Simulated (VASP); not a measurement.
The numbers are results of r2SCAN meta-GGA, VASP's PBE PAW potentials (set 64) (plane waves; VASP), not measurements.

VASP ran on this input.

**POSCAR**
```
Os
1
   -1.5206340000     1.5206340000     1.5206340000
    1.5206340000    -1.5206340000     1.5206340000
    1.5206340000     1.5206340000    -1.5206340000
Os
1
Direct
  0.0000000000   0.0000000000   0.0000000000
```

KPOINTS:
```
Regular mesh
0
Gamma
 15 15 15
0 0 0
```

### INCAR
```
SYSTEM=Os
PREC=Accurate; ENCUT=400; LREAL=.FALSE.
LASPH=.TRUE.
EDIFF=1E-6; NELM=100; ALGO=Normal
LMAXMIX=6; LMIXTAU=.TRUE.
ISMEAR=1; SIGMA=0.1
METAGGA=R2SCAN
IBRION=2; NSW=60; ISIF=3
EDIFFG=-0.01
LWAVE=.FALSE.; LCHARG=.FALSE.
```

POTCAR, in this order: Os (PBE.64 set). Program: vasp_std.

The run wrote:

OUTCAR:
```
 ion  position               nearest neighbor table
   1  0.000  0.000  0.000-
  LATTYP: Found a body centered cubic cell.
 ALAT       =     3.0412680000
 Subroutine PRICEL returns:
 Original cell was already a primitive cell.
 Subroutine GETGRP returns: Found 48 space group operations
The static configuration has the point symmetry O_h .
The dynamic configuration has the point symmetry O_h .
 Subroutine INISYM returns: Found 48 space group operations
 Subroutine IBZKPT returns following result:
 Found    120 irreducible k-points:

 Following reciprocal coordinates:
            Coordinates               Weight
  0.000000  0.000000  0.000000      1.000000
  0.066667  0.000000  0.000000     12.000000
  0.133333  0.000000  0.000000     12.000000
  0.200000  0.000000  0.000000     12.000000
  0.266667  0.000000  0.000000     12.000000
  0.333333  0.000000  0.000000     12.000000
  0.400000  0.000000  0.000000     12.000000
  0.466667  0.000000  0.000000     12.000000
  0.066667  0.066667  0.000000     24.000000
  0.133333  0.066667  0.000000     48.000000
  0.200000  0.066667  0.000000     48.000000
  0.266667  0.066667  0.000000     48.000000
  0.333333  0.066667 -0.000000     48.000000
  0.400000  0.066667  0.000000     48.000000
  0.466667  0.066667  0.000000     24.000000
  0.133333  0.133333  0.000000     24.000000
  0.200000  0.133333  0.000000     48.000000
  0.266667  0.133333  0.000000     48.000000
  0.333333  0.133333  0.000000     48.000000
  0.400000  0.133333  0.000000     48.000000
  0.200000  0.200000  0.000000     24.000000
  0.266667  0.200000  0.000000     48.000000
  0.333333  0.200000  0.000000     48.000000
  0.400000  0.200000 -0.000000     24.000000
  0.266667  0.266667  0.000000     24.000000
  0.333333  0.266667 -0.000000     48.000000
  0.333333  0.333333  0.000000      8.000000
  0.066667  0.066667  0.066667      8.000000
  0.133333  0.066667  0.066667     24.000000
  0.200000  0.066667  0.066667     24.000000
  0.266667  0.066667  0.066667     24.000000
  0.333333  0.066667  0.066667     24.000000
  0.400000  0.066667  0.066667     24.000000
 -0.066667  0.066667  0.066667      6.000000
  0.133333  0.133333  0.066667     24.000000
  0.200000  0.133333  0.066667     48.000000
  0.266667  0.133333  0.066667     48.000000
  0.333333  0.133333  0.066667     48.000000
  0.400000  0.133333  0.066667     24.000000
 -0.133333  0.133333  0.066667     24.000000
   k-points           NKPTS =    120   k-points in BZ     NKDIM =    120   number of bands    NBANDS=      8
   number of dos      NEDOS =    301   number of ions     NIONS =      1
   total plane-waves  NPLWV =   5832
   dimension x,y,z NGX =    18 NGY =   18 NGZ =   18
   dimension x,y,z NGXF=    36 NGYF=   36 NGZF=   36
   ions per type =               1
   PREC   = accura    normal or accurate (medium, high low for compatibility)
   ISTART =      0    job   : 0-new  1-cont  2-samecut
   ICHARG =      2    charge: 1-file 2-atom 10-const
   ISPIN  =      1    spin polarized calculation?
   LNONCOLLINEAR =      F non collinear calculations
   LSORBIT =      F    spin-orbit coupling
   INIWAV =      1    electr: 0-lowe 1-rand  2-diag
   ENCUT  =  400.0 eV  29.40 Ry    5.42 a.u.   4.30  4.30  4.30*2*pi/ulx,y,z
   NELM   =    100;   NELMIN=  2; NELMDL= -5     # of ELM steps
   EDIFF  = 0.1E-05   stopping-criterion for ELM
   LREAL  =      F    real-space projection
   NLSPLINE    = F    spline interpolate recip. space projectors
   LMAXMIX     =    6 max onsite mixed and CHGCAR
   VOSKOWN=      0    Vosko Wilk Nusair interpolation
...
```

**OSZICAR**
```
       N       E                     dE             d eps       ncg     rms          rms(c)
DAV:   1    -0.194516961843E+02   -0.19452E+02   -0.38580E+03  2224   0.766E+02
DAV:   2    -0.527211476115E+02   -0.33269E+02   -0.31813E+02  2008   0.211E+02
DAV:   3    -0.533278330793E+02   -0.60669E+00   -0.58562E+00  2424   0.252E+01
DAV:   4    -0.533292298124E+02   -0.13967E-02   -0.13960E-02  2584   0.126E+00
DAV:   5    -0.533292329366E+02   -0.31242E-05   -0.31246E-05  2536   0.297E-02    0.171E+01
DAV:   6    -0.516155146367E+02    0.17137E+01   -0.89053E-01  2208   0.733E+00    0.798E+00
DAV:   7    -0.519033280046E+02   -0.28781E+00   -0.17895E-01  2056   0.520E+00    0.183E+00
DAV:   8    -0.518775212505E+02    0.25807E-01   -0.77473E-02  1968   0.290E+00    0.489E-01
DAV:   9    -0.520527356728E+02   -0.17521E+00   -0.26479E-02  2240   0.137E+00    0.208E-01
DAV:  10    -0.520619879002E+02   -0.92522E-02   -0.74395E-04  2096   0.313E-01    0.765E-02
DAV:  11    -0.520623579894E+02   -0.37009E-03   -0.49488E-04  2096   0.297E-01    0.320E-02
DAV:  12    -0.520629460793E+02   -0.58809E-03   -0.12033E-04  1960   0.131E-01    0.813E-03
DAV:  13    -0.520630105101E+02   -0.64431E-04   -0.15619E-05  2088   0.398E-02    0.108E-02
DAV:  14    -0.520630115516E+02   -0.10415E-05   -0.16807E-06  1656   0.142E-02    0.104E-03
DAV:  15    -0.520630132586E+02   -0.17071E-05   -0.61424E-07  1032   0.768E-03    0.147E-03
DAV:  16    -0.520630131037E+02    0.15493E-06   -0.64782E-08  1040   0.443E-03
   1 F= -.52063013E+02 E0= -.52062688E+02  d E =-.520630E+02
       N       E                     dE             d eps       ncg     rms          rms(c)
DAV:   1    -0.524226666907E+02   -0.35965E+00   -0.22272E+01  1944   0.400E+01    0.904E+00
DAV:   2    -0.518569662627E+02    0.56570E+00   -0.18803E+00  2280   0.122E+01    0.390E+00
DAV:   3    -0.517430347176E+02    0.11393E+00   -0.19002E-01  1928   0.457E+00    0.123E+00
DAV:   4    -0.517685253319E+02   -0.25491E-01   -0.22809E-01  2152   0.338E+00    0.854E-01
DAV:   5    -0.518100510439E+02   -0.41526E-01   -0.28304E-02  1976   0.168E+00    0.165E-01
DAV:   6    -0.518095030629E+02    0.54798E-03   -0.60925E-04  2088   0.254E-01    0.123E-01
DAV:   7    -0.518102052959E+02   -0.70223E-03   -0.17206E-03  2280   0.354E-01    0.263E-02
DAV:   8    -0.518101570266E+02    0.48269E-04   -0.14442E-04  2112   0.131E-01    0.111E-02
DAV:   9    -0.518103907229E+02   -0.23370E-03   -0.35931E-05  1936   0.513E-02    0.594E-03
DAV:  10    -0.518103983097E+02   -0.75868E-05   -0.30236E-06  2024   0.191E-02    0.307E-03
DAV:  11    -0.518104020290E+02   -0.37193E-05   -0.14129E-06  1008   0.858E-03    0.255E-03
DAV:  12    -0.518103972058E+02    0.48232E-05   -0.54865E-07   960   0.982E-03    0.139E-03
DAV:  13    -0.518103968858E+02    0.31995E-06   -0.24200E-08   960   0.192E-03
   2 F= -.51810397E+02 E0= -.51810061E+02  d E =0.252616E+00
       N       E                     dE             d eps       ncg     rms          rms(c)
DAV:   1    -0.524708756090E+02   -0.66048E+00   -0.14282E+01  1936   0.357E+01    0.867E+00
DAV:   2    -0.520962319689E+02    0.37464E+00   -0.71965E-01  2336   0.784E+00    0.272E+00
DAV:   3    -0.520638965605E+02    0.32335E-01   -0.15261E-01  2048   0.420E+00    0.334E-01
DAV:   4    -0.520561001435E+02    0.77964E-02   -0.61695E-02  2312   0.193E+00    0.588E-01
DAV:   5    -0.520721032428E+02   -0.16003E-01   -0.28746E-02  1920   0.141E+00    0.298E-01
DAV:   6    -0.520804464407E+02   -0.83432E-02   -0.44155E-03  2040   0.612E-01    0.401E-02
DAV:   7    -0.520803549949E+02    0.91446E-04   -0.57668E-05  2040   0.844E-02    0.516E-02
DAV:   8    -0.520804397719E+02   -0.84777E-04   -0.44920E-05  2488   0.796E-02    0.131E-02
DAV:   9    -0.520805013725E+02   -0.61601E-04   -0.23031E-05  1920   0.350E-02    0.153E-03
DAV:  10    -0.520805032397E+02   -0.18672E-05   -0.48481E-07   960   0.739E-03    0.917E-04
DAV:  11    -0.520805018084E+02    0.14313E-05   -0.90034E-08   960   0.287E-03    0.993E-04
DAV:  12    -0.520805023743E+02   -0.56584E-06   -0.37483E-08   960   0.270E-03
   3 F= -.52080502E+02 E0= -.52080159E+02  d E =-.174893E-01
       N       E                     dE             d eps       ncg     rms          rms(c)
DAV:   1    -0.520806334972E+02   -0.13169E-03   -0.26269E-03  1944   0.464E-01    0.125E-01
DAV:   2    -0.520805743741E+02    0.59123E-04   -0.13610E-04  2392   0.107E-01    0.476E-02
DAV:   3    -0.520805629581E+02    0.11416E-04   -0.29362E-05  2000   0.581E-02    0.799E-03
DAV:   4    -0.520805658083E+02   -0.28503E-05   -0.15528E-05  2064   0.301E-02    0.836E-03
DAV:   5    -0.520805694001E+02   -0.35918E-05   -0.48764E-06  1856   0.193E-02    0.304E-03
DAV:   6    -0.520805702705E+02   -0.87042E-06   -0.83639E-08   960   0.328E-03
   4 F= -.52080570E+02 E0= -.52080228E+02  d E =-.175572E-01
```

File OUTCAR:
```
------------------------ aborting loop because EDIFF is reached ----------------------------------------
  FORCE on cell =-STRESS in cart. coord.  units (eV):
  Direction    XX          YY          ZZ          XY          YZ          ZX
  --------------------------------------------------------------------------------------
  Total       -0.0020528     -0.0020528     -0.0020528      0.0000000      0.0000000      0.0000000
  in kB       -0.2266590     -0.2266590     -0.2266590      0.0000000      0.0000000      0.0000000
  external PRESSURE =      -0.2266590 kB  Pullay stress =       0.0000000 kB
  volume of cell :       14.51
      direct lattice vectors                 reciprocal lattice vectors
    -1.536520437  1.536520437  1.536520437     0.000000000  0.325410576  0.325410576
     1.536520437 -1.536520437  1.536520437     0.325410576  0.000000000  0.325410576
     1.536520437  1.536520437 -1.536520437     0.325410576  0.325410576  0.000000000
 POSITION                                       TOTAL-FORCE (eV/Angst)
 -----------------------------------------------------------------------------------
      0.00000     -0.00000      0.00000         0.000000     -0.000000      0.000000
 -----------------------------------------------------------------------------------
    total drift:                                0.000000      0.000000      0.000000
  FREE ENERGIE OF THE ION-ELECTRON SYSTEM (eV)
  ---------------------------------------------------
  free  energy   TOTEN  =       -52.0805702705 eV

  energy  without entropy=      -52.0795434235  energy(sigma->0) =      -52.08022799

 reached required accuracy - stopping structural energy minimisation
```
(Selected blocks of OUTCAR.)

### CONTCAR
```
Os
   1.00000000000000
    -1.5365204374778247    1.5365204374778247    1.5365204374778247
     1.5365204374778247   -1.5365204374778247    1.5365204374778247
     1.5365204374778247    1.5365204374778247   -1.5365204374778247
  Os
     1
Direct
     0.0000000000000000    0.0000000000000000    0.0000000000000000
```

File OUTCAR:
```
 val. band max:        9.0453947186   @ k =   0.0667   0.0667   0.0000

 cond. band min:       9.0635450895   @ k =  -0.3333  -0.4000   0.0667


 Fermi energy:         9.0557391913

 k-point     1 :       0.0000    0.0000    0.0000
  band No.  band energies     occupation
      1      -2.3760      2.00000
      2       5.4930      2.00000
      3       5.4930      2.00000
      4       5.4930      2.00000
      5       8.9960      1.83812
      6       8.9960      1.83812
      7      26.0633      0.00000
      8      26.0633      0.00000

 k-point     2 :       0.0667    0.0000    0.0000
  band No.  band energies     occupation
      1      -2.1544      2.00000
      2       5.3801      2.00000
      3       5.4801      2.00000
      4       5.6979      2.00000
      5       8.8347      2.00765
      6       9.0027      1.77215
      7      26.2135      0.00000
      8      26.4255      0.00000

 k-point     3 :       0.1333    0.0000    0.0000
  band No.  band energies     occupation
      1      -1.5225      2.00000
      2       5.0738      2.00000
      3       5.4085      2.00000
      4       6.3006      2.00000
      5       8.5110      2.00000
      6       9.0310      1.40411
      7      26.4841      0.00000
      8      27.2335      0.00000

 k-point     4 :       0.2000    0.0000    0.0000
  band No.  band energies     occupation
      1      -0.6004      2.00000
      2       4.6527      2.00000
      3       5.2667      2.00000
      4       7.2644      2.00000
      5       8.3307      2.00000
      6       9.0982      0.34871
      7      26.2778      0.00000
      8      27.1756      0.00000

 k-point     5 :       0.2667    0.0000    0.0000
  band No.  band energies     occupation
      1       0.3390      2.00000
      2       4.2064      2.00000
      3       5.2972      2.00000
      4       8.4193      2.00000
      5       8.5190      2.00000
      6       9.2160     -0.04587
      7      25.2269      0.00000
...
```

Energy and stress use the plane-wave basis of the starting cell. Unless said otherwise, spin-orbit coupling is left out, though it shifts the bands of the heavy elements here.

The structure was generated: Os was put into the bcc type (Im-3m), which need not be its known phase. This run relaxes it. Symmetry was kept, so distortions that lower it aren't found.
